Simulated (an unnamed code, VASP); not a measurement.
**La2SbAs: VASP beside the unnamed code**

One calculation is typed for both programs; each brings its own data sets and cutoff. How far apart do they land? The cell is invented: As first built, before any earlier steps moved the atoms (in the runner's words): it takes the LaAs structure with some of its atoms replaced by other elements, volume scaled by an estimate. It may not be a known or stable phase. The cell is taken from a series of VASP runs on this material, whose earlier steps may have relaxed, scaled or displaced it; both programs get it as it stands.

Method: plane waves, with VASP 6.6.1 beside it; band structure at PBEsol and electric field gradients at PBEsol, in the unnamed code.

## 1. The starting structure

It takes space group R-3m (No. 166, trigonal). The conventional cell has a = 4.434 Å, b = 4.434 Å, c = 21.813 Å, α = 90.00°, β = 90.00°, γ = 120.00°. Nearest to La lie 3 As at 3.08 Å and 3 Sb at 3.21 Å. Nearest to Sb lie 6 La at 3.21 Å. Nearest to As lie 6 La at 3.08 Å. As first built, before any earlier steps moved the atoms (in the runner's words): sites of the LaAs structure (space group 225) filled with other elements, volume scaled by an estimate. Farther neighbours are not listed.

Structure file:

```cif
data_structure
_symmetry_space_group_name_H-M 'R-3m:H'
_symmetry_Int_Tables_number 166
_cell_length_a 4.4340
_cell_length_b 4.4340
_cell_length_c 21.8126
_cell_angle_alpha 90.000
_cell_angle_beta 90.000
_cell_angle_gamma 120.000
_cell_volume 371.39
loop_
_atom_site_label
_atom_site_type_symbol
_atom_site_symmetry_multiplicity
_atom_site_Wyckoff_symbol
_atom_site_fract_x
_atom_site_fract_y
_atom_site_fract_z
_atom_site_occupancy
La1 La 6 c 0.00000 0.00000 0.75514 1
Sb1 Sb 3 a 0.00000 0.00000 0.00000 1
As1 As 3 b 0.66667 0.33333 0.83333 1
```

## 2. VASP: band structure, PBEsol

A single point gives forces, pressure and levels at one fixed geometry, so differences don't come from the geometry; what else differs is listed under the comparison.

Lines of VASP's logs that name or quote its potential files are left out.

INCAR

```
SYSTEM = La2SbAs
PREC = Accurate
ENCUT = 400
EDIFF = 1E-06
NELM = 100
ISMEAR = 0
SIGMA = 0.05
LREAL = .FALSE.
ALGO = Normal
GGA = PS
NBANDS = 30
LORBIT = 11
LWAVE = .FALSE.
LCHARG = .FALSE.
KPAR = 2
```

POSCAR

```
La2SbAs
1.0
    2.2170043872      1.2799881676      7.2708723958
   -2.2170043872      1.2799881676      7.2708723958
    0.0000000000     -2.5599763350      7.2708723958
La Sb As
2 1 1
Direct
    0.7551351282      0.7551351282      0.7551351282
    0.2448648718      0.2448648718      0.2448648718
    0.0000000000      0.0000000000      0.0000000000
    0.5000000000      0.5000000000      0.5000000000
```

KPOINTS

```
Automatic mesh
0
Gamma
5 5 5
0 0 0
```

KPOINTS_OPT

```
Line mode
16
Line-mode
Reciprocal
  0.00000000   0.00000000   0.00000000 GAMMA
  0.50000000   0.00000000   0.00000000 L

  0.50000000   0.00000000   0.00000000 L
  0.50000000   0.18732749  -0.18732749 B1

  0.81267251   0.50000000   0.18732749 B
  0.50000000   0.50000000   0.50000000 Z

  0.50000000   0.50000000   0.50000000 Z
  0.00000000   0.00000000   0.00000000 GAMMA

  0.00000000   0.00000000   0.00000000 GAMMA
  0.34366374   0.00000000  -0.34366374 X

  0.65633626   0.34366374   0.00000000 Q
  0.50000000   0.50000000   0.00000000 F

  0.50000000   0.50000000   0.00000000 F
  0.65633626   0.65633626   0.18732749 P1

  0.65633626   0.65633626   0.18732749 P1
  0.50000000   0.50000000   0.50000000 Z

  0.50000000   0.00000000   0.00000000 L
  0.81267251   0.34366374   0.34366374 P
```

The projector-augmented-wave data sets are La, Sb and As (PBE family, release 64).

Run with:

```
> mpirun -np 2 vasp_std
```

Numbers of over 12 decimals in the logs are rounded to 6 here.

The program printed:

```text
[banner, memory and clock lines left out]
running    2 mpi-ranks, on    1 nodes
 distrk:  each k-point on    1 cores,    2 groups
 distr:  one band on    1 cores,    1 groups

 POSCAR found type information on POSCAR LaSbAs
 POSCAR found :  3 types and       4 ions
|                                                                             |
|               ----> ADVICE to this user running VASP <----                  |
|                                                                             |
|     You enforced a specific xc type in the INCAR file but a different       |
|     [... a line on the potential file left out ...]
|     I HOPE YOU KNOW WHAT YOU ARE DOING!                                     |
|                                                                             |

 LDA part: xc-table for (Slater+PW92), standard interpolation
 POSCAR, INCAR and KPOINTS ok, starting setup
 FFT: planning ... GRIDC
 FFT: planning ... GRID_SOFT
 FFT: planning ... GRID
 WAVECAR not read
 entering main loop
       N       E                     dE             d eps       ncg     rms          rms(c)
DAV:   1     0.310369775209E+03    0.31037E+03   -0.91432E+03  1148   0.105E+03
DAV:   2     0.224300214200E+02   -0.28794E+03   -0.26767E+03  1458   0.230E+02
DAV:   3    -0.229070087299E+02   -0.45337E+02   -0.42924E+02  1686   0.120E+02
DAV:   4    -0.258924177928E+02   -0.29854E+01   -0.29608E+01  2176   0.270E+01
DAV:   5    -0.261396838658E+02   -0.24727E+00   -0.24706E+00  1972   0.751E+00    0.493E+00
DAV:   6    -0.259018800484E+02    0.23780E+00   -0.11819E+00  2100   0.392E+00    0.296E+00
DAV:   7    -0.258715573027E+02    0.30323E-01   -0.18918E-01  2042   0.206E+00    0.109E+00
DAV:   8    -0.258717167013E+02   -0.15940E-03   -0.29694E-02  2088   0.108E+00    0.192E-01
DAV:   9    -0.258721352678E+02   -0.41857E-03   -0.34353E-03  2128   0.362E-01    0.109E-01
DAV:  10    -0.258724547491E+02   -0.31948E-03   -0.10644E-03  2120   0.172E-01    0.466E-02
DAV:  11    -0.258725279242E+02   -0.73175E-04   -0.52398E-04  2242   0.112E-01    0.290E-02
DAV:  12    -0.258725589890E+02   -0.31065E-04   -0.13811E-04  2264   0.409E-02    0.179E-02
DAV:  13    -0.258725698654E+02   -0.10876E-04   -0.77364E-05  1962   0.354E-02    0.313E-03
DAV:  14    -0.258725699303E+02   -0.64942E-07   -0.14469E-05  2248   0.177E-02    0.234E-03
DAV:  15    -0.258725700204E+02   -0.90053E-07   -0.58176E-07  1098   0.400E-03
   1 F= -.25872570E+02 E0= -.25872172E+02  d E =-.796612E-03
 Start KPOINTS_OPT (optional k-point list driver)
k-point batch [1-19\144]
       N       E                     dE             ncg
DAV:   1     0.326777474545E+04   -0.51350E+04     1148
DAV:   2    -0.223578601868E+04   -0.55036E+04     1444
DAV:   3    -0.307066123971E+04   -0.83488E+03     1700
DAV:   4    -0.313250675983E+04   -0.61846E+02     2162
DAV:   5    -0.313757668092E+04   -0.50699E+01     1960
DAV:   6    -0.313851503898E+04   -0.93836E+00     2186
DAV:   7    -0.313856808143E+04   -0.53042E-01     1992
DAV:   8    -0.313857530300E+04   -0.72216E-02     2192
DAV:   9    -0.313857578894E+04   -0.48594E-03     1968
DAV:  10    -0.313857586776E+04   -0.78822E-04     2064
DAV:  11    -0.313857587481E+04   -0.70450E-05     1576
DAV:  12    -0.313857587567E+04   -0.86441E-06     1440
[...]
k-point batch [134-144\144]
       N       E                     dE             ncg
DAV:   1     0.633457839916E+04   -0.67977E+04      668
DAV:   2     0.321189904456E+04   -0.31227E+04      844
DAV:   3     0.273797176430E+04   -0.47393E+03     1062
DAV:   4     0.270380766064E+04   -0.34164E+02     1170
DAV:   5     0.270125756273E+04   -0.25501E+01     1136
DAV:   6     0.270079640423E+04   -0.46116E+00     1244
DAV:   7     0.270077596344E+04   -0.20441E-01     1168
DAV:   8     0.270077407600E+04   -0.18874E-02     1250
DAV:   9     0.270077396431E+04   -0.11170E-03     1160
DAV:  10     0.270077395176E+04   -0.12542E-04     1040
DAV:  11     0.270077395063E+04   -0.11285E-05      912
DAV:  12     0.270077395052E+04   -0.11159E-06      784
```

Hardware: 2 MPI ranks of AMD EPYC 7R43 (Zen 3), shared host.

OUTCAR, selected parts (step 2):

```text
ion  position               nearest neighbor table
   1  0.755  0.755  0.755-   4 3.08   4 3.08   4 3.08   3 3.21   3 3.21   3 3.21
   2  0.245  0.245  0.245-   4 3.08   4 3.08   4 3.08   3 3.21   3 3.21   3 3.21
   3  0.000  0.000  0.000-   1 3.21   1 3.21   2 3.21   2 3.21   1 3.21   2 3.21
   4  0.500  0.500  0.500-   2 3.08   2 3.08   1 3.08   1 3.08   2 3.08   1 3.08

  LATTYP: Found a trigonal (rhomboedric) cell.
 ALAT       =     7.7083761946
 COS(alpha) =     0.8345612120

 Subroutine GETGRP returns: Found 12 space group operations
 (whereof 12 operations were pure point group operations)

The static configuration has the point symmetry D_3d.

 Found     19 irreducible k-points:

   k-points           NKPTS =     19   k-points in BZ     NKDIM =     19   number of bands    NBANDS=     30

   dimension x,y,z NGX =    50 NGY =   50 NGZ =   50
   dimension x,y,z NGXF=   100 NGYF=  100 NGZF=  100

   ENCUT  =  400.0 eV  29.40 Ry    5.42 a.u.  12.57 12.57 12.57*2*pi/ulx,y,z

   NELECT =      32.0000    total number of electrons

 k-points in reciprocal lattice and weights: Automatic mesh
   0.00000000  0.00000000  0.00000000       0.008
   0.20000000  0.00000000  0.00000000       0.048
   0.40000000 -0.00000000  0.00000000       0.048
   0.20000000  0.20000000  0.00000000       0.048
   0.40000000  0.20000000  0.00000000       0.096
  -0.40000000  0.20000000 -0.00000000       0.096
  -0.20000000  0.20000000  0.00000000       0.048
   0.40000000  0.40000000  0.00000000       0.048
  -0.40000000  0.40000000  0.00000000       0.048
[...]
0.40000000  0.40000000  0.40000000       0.016
  -0.40000000  0.40000000  0.40000000       0.048

 average (electrostatic) potential at core
       1 -97.1242       2 -97.1242       3 -84.4345       4 -46.6122

 E-fermi :   6.3843

 k-point     1 :       0.0000    0.0000    0.0000
  band No.  band energies     occupation
    ...
      9      -3.2483      2.00000
     10      -1.4410      2.00000
     11       3.1626      2.00000
     12       4.6592      2.00000
     13       4.6592      2.00000
     14       6.6191      0.00000
     15       6.7329      0.00000
     16       6.7329      0.00000
     17       7.8509      0.00000
     18       7.8509      0.00000
    ...

 k-point     2 :       0.2000    0.0000    0.0000
  band No.  band energies     occupation
    ...
     12       4.7806      2.00000
     13       4.8409      2.00000
     14       5.1811      2.00000
     15       5.9491      2.00000
     16       6.1709      2.00000
     17       7.5289      0.00000
     18       8.4244      0.00000
     19       8.4749      0.00000
     20       8.4825      0.00000
     21       8.7472      0.00000
    ...

 k-point     3 :       0.4000   -0.0000    0.0000
  band No.  band energies     occupation
    ...
     12       4.2689      2.00000
     13       5.0513      2.00000
     14       5.0713      2.00000
     15       5.2154      2.00000
     16       5.7119      2.00000
     17       7.4015      0.00000
     18       7.9808      0.00000
     19       8.8280      0.00000
     20       8.8531      0.00000
     21       8.9030      0.00000
    ...

  Total        0.0036360      0.0036360      0.0165214      0.0000000      0.0000000      0.0000000
  in kB        0.0470568      0.0470568      0.2138191      0.0000000      0.0000000      0.0000000
  external PRESSURE =       0.1026442 kB  Pullay stress =       0.0000000 kB

  energy-cutoff  :      400.00
  volume of cell :      123.80
      direct lattice vectors                 reciprocal lattice vectors
     2.217004387  1.279988168  7.270872396     0.225529549  0.130209537  0.045845026
    -2.217004387  1.279988168  7.270872396    -0.225529549  0.130209537  0.045845026
     0.000000000 -2.559976335  7.270872396     0.000000000 -0.260419074  0.045845026

 POSITION                                       TOTAL-FORCE (eV/Angst)
 -----------------------------------------------------------------------------------
      0.00000      0.00000     16.47147         0.000000     -0.000000     -0.001449
      0.00000      0.00000      5.34114         0.000000      0.000000      0.001449
      0.00000      0.00000      0.00000         0.000000      0.000000     -0.000000
      0.00000      0.00000     10.90631        -0.000000      0.000000      0.000000
 -----------------------------------------------------------------------------------
    total drift:                                0.000000     -0.000000      0.000000

  FREE ENERGIE OF THE ION-ELECTRON SYSTEM (eV)
  ---------------------------------------------------
  free  energy   TOTEN  =       -25.8725700204 eV

  energy  without entropy=      -25.8717734086  energy(sigma->0) =      -25.87217171

 total charge
# of ion       s       p       d       f       tot
--------------------------------------------------
    1        2.031   5.640   0.702   0.123   8.496
    2        2.031   5.640   0.702   0.123   8.496
    3        1.132   1.425   0.011   0.000   2.569
    4        1.220   1.602   0.011   0.000   2.832
--------------------------------------------------
tot          6.414  14.307   1.426   0.246  22.393

[... 3 further parts left out ...]
```

The k-mesh is coarse for a metal. Spin-orbit coupling is off here; with elements this heavy it splits and shifts levels by tenths of an eV or more.

## 3. The unnamed code: band structure, PBEsol

The unnamed code runs on its default PAW (the set named soft_2) files.

The same cell, functional, mesh and smearing now go to the unnamed code, which takes its cutoff from its data sets.

input.yaml

```yaml
crystal:
  lattice:
    - [2.2170043872, 1.2799881676, 7.2708723958]
    - [-2.2170043872, 1.2799881676, 7.2708723958]
    - [0.0, -2.559976335, 7.2708723958]
  atoms:
    - { symbol: La, position: [0.7551351282, 0.7551351282, 0.7551351282] }
    - { symbol: La, position: [0.2448648718, 0.2448648718, 0.2448648718] }
    - { symbol: Sb, position: [0.0, 0.0, 0.0] }
    - { symbol: As, position: [0.5, 0.5, 0.5] }
hamiltonian:
  xc: pbesol
  pseudopotentials: { kind: paw }
kpoints:
  mp_grid: { grid: [5, 5, 5] }
  band_path:
    path:
      - [0.0, 0.0, 0.0]
      - [0.13333, 0.0, 0.0]
      - [0.3, 0.0, 0.0]
      - [0.46667, 0.0, 0.0]
      - [0.5, 0.03747, -0.03747]
      - [0.5, 0.09991, -0.09991]
      - [0.5, 0.16235, -0.16235]
      - [0.77098, 0.5, 0.22902]
      - [0.66676, 0.5, 0.33324]
      - [0.56253, 0.5, 0.43747]
      - [0.46667, 0.46667, 0.46667]
      - [0.3, 0.3, 0.3]
      - [0.13333, 0.13333, 0.13333]
      - [0.0, 0.0, 0.0]
      - [0.11455, 0.0, -0.11455]
      - [0.2062, 0.0, -0.2062]
      - [0.32075, 0.0, -0.32075]
      - [0.62507, 0.37493, 0.0]
      - [0.57296, 0.42704, 0.0]
      - [0.52084, 0.47916, 0.0]
      - [0.52084, 0.52084, 0.02498]
      - [0.57296, 0.57296, 0.08742]
      - [0.62507, 0.62507, 0.14986]
      - [0.64591, 0.64591, 0.20817]
      - [0.5938, 0.5938, 0.3124]
      - [0.54169, 0.54169, 0.41662]
      - [0.5, 0.0, 0.0]
      - [0.60422, 0.11455, 0.11455]
      - [0.70845, 0.22911, 0.22911]
      - [0.81267, 0.34366, 0.34366]
    npoints: 1
scf:
  occupations: { method: gaussian, width: 0.05 }
  n_extra_bands: 8
output:
  forces: true
  stress: true
  eigenvalues: true
```

Run with:

```
> dft run input.yaml --threads 2 --pin off --max-ram 4608MiB --backend cpu --events-out ev --progress --plain --runs-dir out
```

The program printed:

```text
basis.fft_grid_basis auto: the FFT boxes are laid along the combinations [[1, 0, -1], [0, 1, -1], [0, 0, 1]] of the cell's own vectors, 4.434, 4.434 and 7.708 Å long. The dense box has 30×30×54 points. Along the cell's own vectors, as sized, it would have 54×54×54, 3.24 times as many. Of the 12 symmetry operations that the crystal satisfies within crystal.symmetry.tolerance (time reversal apart; of a slab, those that [...]
scf.n_extra_bands = 8 over 26 filled bands (N_el = 52.0): the run solves 34 bands
Engine: dft, x86_64-unknown-linux-gnu
Pseudopotentials: kind: paw
Pseudopotential: La, paw, valence charge 11, recommended cutoff 420 eV (normal), La.paw
Pseudopotential: Sb, paw, valence charge 15, recommended cutoff 420 eV (normal), Sb.paw
Pseudopotential: As, paw, valence charge 15, recommended cutoff 420 eV (normal), As.paw
Functional definition: PBEsol
  exchange = pbesol_x
  correlation = pbesol_c
Crystal: 4 atoms, lattice volume = 123.797 Å³
Basis set: ecut = 420 eV, 2437 PW (Γ), FFT grids on a1−a3, a2−a3, a3, exchange–correlation on 60×60×108 points (8 copies of the dense FFT grid, shifted against one another)
Bands: 34, of which v1, the nominal top of the filled ones, is band 26 counted from 1 (25 counted from 0)
Symmetry: 12 space group operations
Space group: R-3m (ITA 166), of the structure as read, at distance tolerance 5.0e-5 Å
k-points: 19 of 125
Non-local potential: La, projectors of the file, l = 0: 3, l = 1: 2, l = 2: 2, l = 3: 3
Non-local potential: Sb, projectors of the file, l = 0: 2, l = 1: 2, l = 2: 2, l = 3: 2
Non-local potential: As, projectors of the file, l = 0: 2, l = 1: 2, l = 2: 3, l = 3: 1
PAW form: soft (Blöchl's): semilocal exchange-correlation on the pseudo side does not see the compensation charge
PAW frozen core: La, regenerated for the run's functional, and the local potential with it (the file was generated under x = pbe(κ = 0.804, μ = 0.219515), c = pbe(β = 0.066725))
PAW frozen core: Sb, regenerated for the run's functional, and the local potential with it (the file was generated under x = pbe(κ = 0.804, μ = 0.219515), c = pbe(β = 0.066725))
PAW frozen core: As, regenerated for the run's functional, and the local potential with it (the file was generated under x = pbe(κ = 0.804, μ = 0.219515), c = pbe(β = 0.066725))
PAW one-centre angular grid: La, 590 points (default); XC on 64 Gauss nodes
PAW one-centre angular grid: Sb, 590 points (default); XC on 64 Gauss nodes
PAW one-centre angular grid: As, 590 points (default); XC on 64 Gauss nodes
Initial density: superposition of atomic densities (neutral atoms: chi_scale 0, normalization atom), corrected by the library's trained network
Initial wavefunctions: pseudopotential atomic-orbital guess
Functional: x = pbesol(κ = 0.804, μ = 0.123457), c = pbesol(β = 0.046)
SCF iter   1: F=—  HF=-23549.176979 eV  |F-HF|=—  |Δ(HF+E_count)|=         —  Δρ=2.08e-3  dr2=7.50e-3  ethr=1.77e-3  ⟨swp⟩=6.7  Hψ=2706  notcnv=0
preconditioner: auto → Resta (q_TF=auto, 2.361 Å⁻¹)  ε∞=3.7  [insulator: Δε(μ)=0.109 eV  Ē_g=10.808 eV  σ=0.050 eV  W_gap=0.73  n_scr=28 (ndim 8)  ℏωp=17.7 eV  f_vac=0.000  D(μ)=0.66/eV (n_scr^D=2)  ε∞_Penn≈3.7]
SCF iter   2: F=—  HF=-23549.170335 eV  |F-HF|=—  |Δ(HF+E_count)|=   6.64e-3  Δρ=1.21e-3  dr2=1.80e-3  ethr=1.44e-5  ⟨swp⟩=2.5  Hψ=1348  notcnv=0  defer=61
SCF iter   3: F=—  HF=-23549.170147 eV  |F-HF|=—  |Δ(HF+E_count)|=   1.88e-4  Δρ=3.39e-4  dr2=2.02e-4  ethr=3.46e-6  ⟨swp⟩=2.0  Hψ=942  notcnv=0  defer=61
SCF iter   4: F=—  HF=-23549.170118 eV  |F-HF|=—  |Δ(HF+E_count)|=   2.85e-5  Δρ=1.22e-4  dr2=1.95e-5  ethr=3.89e-7  ⟨swp⟩=2.0  Hψ=1076  notcnv=0  defer=61
SCF iter   5: F=—  HF=-23549.170118 eV  |F-HF|=—  |Δ(HF+E_count)|=   6.21e-9  Δρ=3.13e-5  dr2=2.11e-6  ethr=3.75e-8  ⟨swp⟩=2.0  Hψ=944  notcnv=0  defer=61
SCF iter   6: F=—  HF=-23549.170118 eV  |F-HF|=—  |Δ(HF+E_count)|=   7.29e-7  Δρ=1.16e-5  dr2=1.58e-7  ethr=4.05e-9  ⟨swp⟩=2.0  Hψ=1077  notcnv=0  defer=61
SCF iter   7: F=-23549.170118 eV  HF=-23549.170118 eV  |F-HF|=4.65e-9  |Δ(HF+E_count)|=   5.45e-8  Δρ=3.36e-6  dr2=1.36e-8  ethr=1.92e-10  ⟨swp⟩=12.3  Hψ=3281  notcnv=0
SCF 1 converged in 7 iterations: F = -23549.170118 eV  dr2 = 1.36e-8
  greatest PAW one-centre occupation: 0.999 electrons in one spin orbital (limit 2), on the As atom at site 3 (counted from 0), in its partial waves of l = 2
NSCF: frozen V_eff on 30 k-points
SCF converged after 7 iterations
Free energy (F): -23549.170118 eV
Harris-Foulkes:  -23549.170118 eV  (|F-HF|=4.65e-9)
Internal energy: -23549.169263 eV  (E = F + TS)
E sigma→0 (E₀):  -23549.169690 eV
Entropy (-TS):   -0.000854 eV (-0.214 meV/atom)
Fermi energy:    9.859106 eV
--- Per-component energies (eV) ---
  E_band       = -472.365217
  E_kinetic    = 696.299351
  E_local      = -4280.476241  (includes V_loc(G=0)·N_el)
  E_nonlocal   = -108.614806
  E_hartree    = 2044.401134
  E_xc         = -493.805186
  E_vxc        = -471.616681  (∫ρ·V_xc dr)
  E_paw        = -16952.204280  (= ΣΔE_a)
  E_vpaw       = -396.757832  (= ΣTr[D̂ρ^β])
  E_aug_tail   = 0.000006  (compensation charges beyond the density's cutoff)
  E_ewald      = -4456.406546
  E_core_change = 1.637305  (= ΣΔE_core)
  E_smearing   = -0.000854  (= −TS)
  E_closure    = 0.000000  (closes the sum)
  Σ components = -23549.170118   (vs F -23549.170118, Δ=0.00e0)
--- Forces (eV/Å), atoms counted from 1 ---
  atom   1  La     0.00000000    -0.00000000    -0.00342542
  atom   2  La     0.00000000     0.00000000     0.00342542
  atom   3  Sb    -0.00000000     0.00000000     0.00000000
  atom   4  As    -0.00000000     0.00000000     0.00000000
  max |Σ_I F_I| component: 4.34e-19 eV/Å
--- Stress (GPa, compression-positive) ---
        0.013248       0.000000      -0.000000
        0.000000       0.013248       0.000000
       -0.000000       0.000000       0.037487
  P = ⅓ Tr σ = 0.0213 GPa (0.213 kbar)
--- Band table (eV; the first three rows and the last of 19) ---
  k-point 0: bands = [... 22 lower, 8.1495, 10.0833, 10.1953, 10.1953, 11.3496, 11.3496, 11.3702, 11.9556, ... 4 higher]
  k-point 1: bands = [... 22 lower, 8.3309, 8.6693, 9.4318, 9.6516, 11.0135, 11.8749, 11.8955, 11.9306, ... 4 higher]
  k-point 2: bands = [... 22 lower, 8.5487, 8.5616, 8.7059, 9.1982, 10.8821, 11.4389, 12.2065, 12.2295, ... 4 higher]
  k-point 18: bands = [... 22 lower, 8.3861, 8.9908, 9.2509, 9.5570, 10.6051, 11.7490, 11.8541, 12.2004, ... 4 higher]
```

Run time: 2.8 s. Hardware: 2 threads of Intel Xeon 6975P-C (Granite Rapids), shared host; peak memory 0.48 GiB; 4.9 s of CPU time.

(Part 1 of 2 ends here.)

[Lines on the potential files, build, host, timing and source positions are cut from VASP's logs without a mark.]

[Logs are printed without paths, hosts, clocks, repeated set-up lines and the standing remarks that a program may print on its own settings, such as how far it seeks lower states.]

[Hosts, paths, dates, database ids (printed as entryN), source tags and the programs' standing remarks are cut or masked in the printed files.]
